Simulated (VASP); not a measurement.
VASP runs on WO2 share one base input (PBE GGA, plane waves, VASP's PBE PAW potentials (set 64)) and change the settings named in each case.

POSCAR:
```
WO2
2.642240
  1.0000000000   0.0000000000   0.0000000000
 -0.5000000000   0.8660254178   0.0000000000
  0.0000000000   0.0000000000   6.2514832112
W O
1 2
Cart
  0.5000005000   0.2886748506   3.1257416056
 -0.0000005000   0.5773505672   2.6492660582
 -0.0000005000   0.5773505672   3.6022171530
```

**INCAR**
```
SYSTEM=WO2
PREC=Accurate; ENCUT=400; LREAL=F
LASPH=T
EDIFF=1E-6; NELM=100; ALGO=Normal
LMAXMIX=6
ISMEAR=-1; SIGMA=0.1
GGA=PE
ISIF=2
LWAVE=F; LCHARG=F
```

KPOINTS:
```
kpoints
0
gamma
 14 14 1
```

POTCAR, in this order: W_sv O (PBE.64 set). Program: vasp_std.

```tsv
change	E (eV/atom)
base run	-9.2267
GGA = PS	-9.8232
GGA_COMPAT = .FALSE., LNONCOLLINEAR = .TRUE., LSORBIT = .TRUE., MAGMOM = 0.0 0.0 0.0 0.0 0.0 0.0 0.0 0.0 0.0, program vasp_ncl	___
KPOINTS 8×8×1 Γ-centred mesh	-9.2267
LDAU = .TRUE., LDAUJ = 0 0, LDAUL = 2 -1, LDAUTYPE = 2, LDAUU = 3.0 0	-8.0806
```

**Question.** What belongs in the gaps?

**Answer.** 
- GGA_COMPAT = .FALSE., LNONCOLLINEAR = .TRUE., LSORBIT = .TRUE., MAGMOM = 0.0 0.0 0.0 0.0 0.0 0.0 0.0 0.0 0.0, program vasp_ncl, E (eV/atom): -9.4616

Energies of different potentials or functionals have different zeros.  The cell holds a wide vacuum, so values per volume refer to the whole cell. Unless said otherwise, spin-orbit coupling is left out, though it shifts the bands of the heavy elements here.

The cell is a hypothetical WO2 sheet with vacuum, built from a generated structure and not relaxed. It is under large in-plane stress, so these aren't the energies of the sheet at equilibrium.
